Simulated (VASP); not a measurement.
# AlSi2Cl (P3m1) in VASP: relaxation of the atoms with PBEsol

Aim: the relaxation of the atoms of AlSi2Cl with PBEsol.

Program: VASP 6.6.1. These are calculated values, not measurements. Logs are shortened: lines on timing, memory, paths and dates and some standing lists are left out, and cuts for length are marked.

**1. The crystal as given**

It takes space group P3m1 (No. 156, trigonal). Conventional cell: a = 3.751 Å, b = 3.751 Å, c = 5.902 Å, α = 90.00°, β = 90.00°, γ = 120.00°. Al (site symmetry 3m) has 4 Si at 2.25 to 2.27 Å as nearest neighbours. Si (site symmetry 3m) has 3 Al at 2.27 Å as nearest neighbours. Around Si (site symmetry 3m) lie 1 Al at 2.25 Å and 3 Cl at 2.57 Å. Cl (site symmetry 3m) is surrounded by 6 Si at 2.57 to 2.69 Å.

The cell was built by a generator and needn't be a form met in nature.

**2. Relaxation of the atoms, PBEsol**

File INCAR:

```
PREC = Accurate
ENCUT = 520
EDIFF = 1E-6
ISMEAR = 0
SIGMA = 0.05
LREAL = F
LASPH = T
NELM = 60
ALGO = Fast
ISIF = 2
LWAVE = F
LCHARG = F
GGA = PS
IBRION = 2
NSW = 60
EDIFFG = -0.02
```

File KPOINTS:

```
regular mesh
0
Gamma
  8 8 5
```

File POSCAR:

```
AlSi2Cl
1.0
    3.7505637700      0.0000000000      0.0000000000
   -1.8752818900      3.2480835000      0.0000000000
    0.0000000000      0.0000000000      5.9023041100
Al Si Cl
1 2 1
Direct
    0.6666666700      0.3333333300      0.1846080300
    0.3333333300      0.6666666700      0.0702757900
    0.6666666700      0.3333333300      0.5662783400
    0.0000000000      0.0000000000      0.7997378700
```

Potentials or basis: VASP PAW PBE potentials, release 64 (Al, Si, Cl).

Command:

```console
$ cat potpaw_PBE.64/Al/POTCAR potpaw_PBE.64/Si/POTCAR potpaw_PBE.64/Cl/POTCAR > POTCAR
$ mpirun -np 1 vasp_std > vasp.out
```

OUTCAR:

```text
PREC = Accurate
   ENCUT = 520
   EDIFF = 1E-6
   ISMEAR = 0
   LREAL = F
   LASPH = T
   NELM = 60
   ISIF = 2
   GGA = PS
   IBRION = 2
   NSW = 60
   EDIFFG = -0.02

 ion  position               nearest neighbor table
   1  0.667  0.333  0.185-   3 2.25   2 2.27   2 2.27   2 2.27
   2  0.333  0.667  0.070-   1 2.27   1 2.27   1 2.27   4 2.69   4 2.69   4 2.69
   3  0.667  0.333  0.566-   1 2.25   4 2.57   4 2.57   4 2.57
   4  0.000  0.000  0.800-   3 2.57   3 2.57   3 2.57   2 2.69   2 2.69   2 2.69

  LATTYP: Found a hexagonal cell.
 ALAT       =     3.7505637700
 C/A-ratio  =     1.5737111730

  Lattice vectors:

 A1 = (   3.7505637700,   0.0000000000,   0.0000000000)
 A2 = (  -1.8752818900,   3.2480835000,   0.0000000000)
 A3 = (   0.0000000000,   0.0000000000,   5.9023041100)

Analysis of symmetry for initial positions (statically):
=====================================================================
 Subroutine PRICEL returns:
 Original cell was already a primitive cell.

 Routine SETGRP: Setting up the symmetry group for a
 hexagonal supercell.

 Subroutine GETGRP returns: Found  6 space group operations
 (whereof  6 operations were pure point group operations)
 out of a pool of 24 trial point group operations.

The static configuration has the point symmetry C_3v.

Analysis of symmetry for dynamics (positions and initial velocities):
=====================================================================
 Subroutine PRICEL returns:
 Original cell was already a primitive cell.

 Routine SETGRP: Setting up the symmetry group for a
 hexagonal supercell.

 Subroutine GETGRP returns: Found  6 space group operations
 (whereof  6 operations were pure point group operations)
 out of a pool of 24 trial point group operations.

The dynamic configuration has the point symmetry C_3v.

 Subroutine INISYM returns: Found  6 space group operations
 (whereof  6 operations are pure point group operations),
 and found     1 'primitive' translations

----------------------------------------------------------------------------------------

                                     Primitive cell

  volume of cell :      71.9027

  direct lattice vectors                    reciprocal lattice vectors
     3.750563770  0.000000000  0.000000000     0.266626582  0.153936930  0.000000000
    -1.875281890  3.248083500  0.000000000     0.000000000  0.307873859  0.000000000
     0.000000000  0.000000000  5.902304110     0.000000000  0.000000000  0.169425360

  length of vectors
     3.750563770  3.750563770  5.902304110     0.307873859  0.307873859  0.169425360

  position of ions in fractional coordinates (direct lattice)
     0.666666670  0.333333330  0.184608030
     0.333333330  0.666666670  0.070275790
     0.666666670  0.333333330  0.566278340
     0.000000000  0.000000000  0.799737870

  ion indices of the primitive-cell ions
   primitive index   ion index
                 1           1
                 2           2
                 3           3
                 4           4

----------------------------------------------------------------------------------------

 KPOINTS: regular mesh

Automatic generation of k-mesh.
 Grid dimensions read from file:
 generate k-points for:    8    8    5

 Generating k-lattice:

  Cartesian coordinates                     Fractional coordinates (reciprocal lattice)
     0.033328323  0.019242116  0.000000000     0.125000000  0.000000000  0.000000000
     0.000000000  0.038484232  0.000000000     0.000000000  0.125000000  0.000000000
     0.000000000  0.000000000  0.033885072     0.000000000  0.000000000  0.200000000

  Length of vectors
     0.038484232  0.038484232  0.033885072

  Shift w.r.t. Gamma in fractional coordinates (k-lattice)
     0.000000000  0.000000000  0.000000000

 Subroutine IBZKPT returns following result:
 ===========================================

 Found     40 irreducible k-points:

 Following reciprocal coordinates:
            Coordinates               Weight
  0.000000  0.000000  0.000000      1.000000
  0.125000  0.000000  0.000000      6.000000
  0.250000  0.000000  0.000000      6.000000
  0.375000  0.000000  0.000000      6.000000
  0.500000  0.000000  0.000000      3.000000
  0.125000  0.125000  0.000000      6.000000
[... 16 lines left out ...]
 -0.125000  0.500000  0.200000     12.000000
  0.250000  0.250000  0.200000     12.000000
 [... further k-points ...]
   k-points           NKPTS =     40   k-points in BZ     NKDIM =     40   number of bands    NBANDS=     13
   number of dos      NEDOS =    301   number of ions     NIONS =      4
   total plane-waves  NPLWV =  37632
   dimension x,y,z NGX =    28 NGY =   28 NGZ =   48
   dimension x,y,z NGXF=    56 NGYF=   56 NGZF=   96
   ions per type =               1   2   1
   NGX,Y,Z   is equivalent  to a cutoff of  12.41, 12.41, 13.52 a.u.
   NGXF,Y,Z  is equivalent  to a cutoff of  24.82, 24.82, 27.04 a.u.
 SYSTEM =  unknown system
   PREC   = accura    normal or accurate (medium, high low for compatibility)
   ISTART =      0    job   : 0-new  1-cont  2-samecut
   ICHARG =      2    charge: 1-file 2-atom 10-const
   ISPIN  =      1    spin polarized calculation?
   LNONCOLLINEAR =      F non collinear calculations
   LSORBIT =      F    spin-orbit coupling
   LASPH  =      T    aspherical Exc in radial PAW
   ENCUT  =  520.0 eV  38.22 Ry    6.18 a.u.   6.97  6.97 10.97*2*pi/ulx,y,z
   NELM   =     60;   NELMIN=  2; NELMDL= -5     # of ELM steps
   EDIFF  = 0.1E-05   stopping-criterion for ELM
   LREAL  =      F    real-space projection
   EDIFFG = -.2E-01   stopping-criterion for IOM
   NSW    =     60    number of steps for IOM
   IBRION =      2    ionic relax: 0-MD 1-quasi-New 2-CG
   NFREE  =      1    steps in history (QN), initial steepest desc. (CG)
   ISIF   =      2    stress and relaxation
   ISYM   =      2    0-nonsym 1-usesym 2-fastsym
   POTIM  = 0.5000    time-step for ionic-motion
   TEBEG  =    0.0;   TEEND  =   0.0 temperature during run
   PSTRESS=    0.0 pullay stress
   NELECT =      18.0000    total number of electrons
   NUPDOWN=      -1.0000    fix difference up-down
   EMIN   =  10.00;   EMAX   =-10.00  energy-range for DOS
   EFERMI =   0.00;   METHOD = LEGACY
   ISMEAR =     0;   SIGMA  =   0.05  broadening in eV -4-tet -1-fermi 0-gaus
   EFERMI_NEDOS =   21; number of points for ismear=-14 and -15
   IALGO  =     68    algorithm
   IMIX   =      4    mixing-type and parameters
     AMIX     =   0.40;   BMIX     =  1.00
     AMIX_MAG =   1.60;   BMIX_MAG =  1.00
  volume/ion in A,a.u.               =      17.98       121.31
  Fermi-wavevector in a.u.,A,eV,Ry     =   1.031772  1.949767 14.484139  1.064554
  Thomas-Fermi vector in A             =   2.165937
   LORBIT       =      0    0 simple, 1 ext, 2 COOP (PROOUT), +10 PAW based schemes
   GGA     = PS    functional components
   LHFCALC =     F    Hartree Fock is set to
   AEXX    =    0.0000 exact exchange contribution
   IVDW    =     0    specifies the selected vdW correction
   LEPSILON=     F    determine dielectric tensor
   LRPA    =     F    only Hartree local field effects (RPA)
 conjugate gradient relaxation of ions
 non-spin polarized calculation
 RMM-DIIS sequential band-by-band and
 Gauss-broadening in eV      SIGMA  =   0.05
  energy-cutoff  :      520.00
  volume of cell :       71.90
 maximum number of plane-waves:      1947
   NGX = 13   NGY = 13   NGZ = 21

--------------------------------------- Ionic step        1  -------------------------------------------

 number of electron      17.9999998 magnetization

 Free energy of the ion-electron system (eV)
  ---------------------------------------------------
  ext. energy  EPLUGINS =         0.00000000
  ---------------------------------------------------
  free energy    TOTEN  =       -13.97223779 eV

  energy without entropy =      -13.96930350  energy(sigma->0) =      -13.97077064

------------------------ aborting loop because EDIFF is reached ----------------------------------------

  FORCE on cell =-STRESS in cart. coord.  units (eV):
  Direction    XX          YY          ZZ          XY          YZ          ZX
  --------------------------------------------------------------------------------------
  -------------------------------------------------------------------------------------
  Total        8.4919238      8.4919238      7.1194695     -0.0000000      0.0000000      0.0000000
  in kB      189.2218790    189.2218787    158.6400700     -0.0000003      0.0000000      0.0000000
  external PRESSURE =     179.0279426 kB  Pullay stress =       0.0000000 kB
[... 95 lines left out ...]
  FREE ENERGIE OF THE ION-ELECTRON SYSTEM (eV)
  ---------------------------------------------------
  free  energy   TOTEN  =       -14.3595593538 eV

  energy  without entropy=      -14.3578897757  energy(sigma->0) =      -14.35872456

[... ionic steps 4 to 10 ...]

--------------------------------------- Ionic step       11  -------------------------------------------

 number of electron      18.0000000 magnetization

------------------------ aborting loop because EDIFF is reached ----------------------------------------

  FORCE on cell =-STRESS in cart. coord.  units (eV):
  Direction    XX          YY          ZZ          XY          YZ          ZX
  --------------------------------------------------------------------------------------
  -------------------------------------------------------------------------------------
  Total        8.6385107      8.6385106      3.2033932     -0.0000000      0.0000000     -0.0000000
  in kB      192.4882099    192.4882096     71.3798308     -0.0000003      0.0000000     -0.0000000
  external PRESSURE =     152.1187501 kB  Pullay stress =       0.0000000 kB
[... 61 lines left out ...]
  energy  without entropy=      -14.5102220935  energy(sigma->0) =      -14.51143946

--------------------------------------- Ionic step       13  -------------------------------------------

 number of electron      17.9999999 magnetization

 Free energy of the ion-electron system (eV)
  ---------------------------------------------------
  ext. energy  EPLUGINS =         0.00000000
  ---------------------------------------------------
  free energy    TOTEN  =       -14.51272185 eV

  energy without entropy =      -14.51029697  energy(sigma->0) =      -14.51150941

 E-fermi :   7.0242     XC(G=0): -10.1071

 val. band max:        6.9813612979   @ k =   0.0000   0.1250   0.2000
 cond. band min:       7.0307592288   @ k =   0.1250   0.0000   0.0000
 fundamental gap:      0.0493979309
 Fermi energy:         7.0241669838

 k-point     1 :       0.0000    0.0000    0.0000
  band No.  band energies     occupation
      1     -12.1974      2.00000
      2      -2.8217      2.00000
      3      -1.8123      2.00000
      4       0.1653      2.00000
      5       0.1653      2.00000
      6       3.1730      2.00000
      7       4.5299      2.00000
      8       6.9480      1.96870
      9       6.9480      1.96870
     10       9.1493      0.00000
     11       9.1493      0.00000
     12       9.3115      0.00000
     13      11.1052      0.00000
[... 353 lines left out ...]
 k-point    24 :       0.2500    0.2500    0.2000
  band No.  band energies     occupation
      1     -11.5639      2.00000
      2      -3.5052      2.00000
      3      -1.7497      2.00000
      4      -0.7243      2.00000
      5       0.6429      2.00000
      6       2.0517      2.00000
      7       3.6463      2.00000
      8       4.9930      2.00000
      9       6.1700      2.00000
     10       7.5202      0.00000
     11       8.1930      0.00000
     12      10.0517      0.00000
     13      11.1447      0.00000

 [... further k-points ...]

------------------------ aborting loop because EDIFF is reached ----------------------------------------

  FORCE on cell =-STRESS in cart. coord.  units (eV):
  Direction    XX          YY          ZZ          XY          YZ          ZX
  --------------------------------------------------------------------------------------
  -------------------------------------------------------------------------------------
  Total        8.6007820      8.6007820      3.1075628     -0.0000000     -0.0000000     -0.0000000
  in kB      191.6475187    191.6475183     69.2444828     -0.0000003     -0.0000000     -0.0000000
  external PRESSURE =     150.8465066 kB  Pullay stress =       0.0000000 kB
[... 19 lines left out ...]
  FREE ENERGIE OF THE ION-ELECTRON SYSTEM (eV)
  ---------------------------------------------------
  free  energy   TOTEN  =       -14.5127218545 eV

  energy  without entropy=      -14.5102969714  energy(sigma->0) =      -14.51150941

 reached required accuracy - stopping structural energy minimisation
```

It took 2.4 min on 1 thread of Intel Xeon Platinum 8559C (Emerald Rapids), shared host; peak memory 0.21 GiB.

What came out:

| Quantity | Value |
| --- | --- |
| Free energy | -14.5127 eV |
| Energy gained by relaxing | 135.1 meV/atom |
| Ionic steps | 13 |
| Pressure after relaxing | 15.1 GPa |
| Largest force after relaxing | 0.015 eV/Å |
| Band gap on the k mesh | none (metal or under the smearing width) |

Forces in eV/Å, atoms in the order of the input:
```
Al   0.000  0.000  0.012
Si   0.000  0.000  0.008
Si   0.000  0.000 -0.005
Cl   0.000  0.000 -0.015
```

Stress tensor (GPa, compression positive):
```
19.16  0.00  0.00
 0.00 19.16  0.00
 0.00  0.00  6.92
```

The path:
| step | energy change (eV) | largest force (eV/Å) | pressure (GPa) |
| --- | --- | --- | --- |
| 1 | 0.0000 | 1.8878 | 17.90 |
| 2 | -0.2572 | 1.4918 | 17.14 |
| 3 | -0.3873 | 1.1322 | 17.18 |
| 4 | -0.3961 | 1.2917 | 17.41 |
| 5 | -0.5059 | 0.6864 | 17.03 |
| 6 | -0.5280 | 0.1923 | 17.01 |
| 7 | -0.5322 | 0.1435 | 16.69 |
| 8 | -0.5329 | 0.1787 | 16.51 |
| 9 | -0.5360 | 0.1330 | 16.12 |
| 10 | -0.5381 | 0.1184 | 15.48 |
| 11 | -0.5400 | 0.0586 | 15.21 |
| 12 | -0.5404 | 0.0210 | 15.02 |
| 13 | -0.5405 | 0.0147 | 15.08 |

Final structure:
```
CELL_PARAMETERS angstrom
3.75056 0.00000 0.00000
-1.87528 3.24808 0.00000
0.00000 0.00000 5.90230
ATOMIC_POSITIONS crystal
Al 0.66667 0.33333 0.20579
Si 0.33333 0.66667 0.06573
Si 0.66667 0.33333 0.60635
Cl 0.00000 0.00000 0.74303
```

Levels at points of the mesh, in eV from the Fermi level:
```tsv
k point	band 6	band 7	band 8	band 9	band 10	band 11	band 12	band 13
(0.00, 0.00, 0.00)	-3.85	-2.49	-0.08	-0.08	2.13	2.13	2.29	4.08
(0.50, 0.00, 0.00)	-5.73	-3.97	-1.50	-0.57	0.03	2.16	2.32	3.07
```

Caveat: the PAW data sets were made with another functional, which shifts forces and pressure a little.

**3. For comparison**

An earlier run on the cell as given: functional PBE; potentials or basis VASP PAW PBE potentials, release 64 (Al, Si, Cl); cutoff 520 eV; k mesh 8 × 8 × 5; occupations fermi-dirac, width 0.05 eV; no spin polarisation.

- Pressure: 20.6 GPa
- Largest force: 1.920 eV/Å
- Band gap on the k mesh: none (metal or under the smearing width)
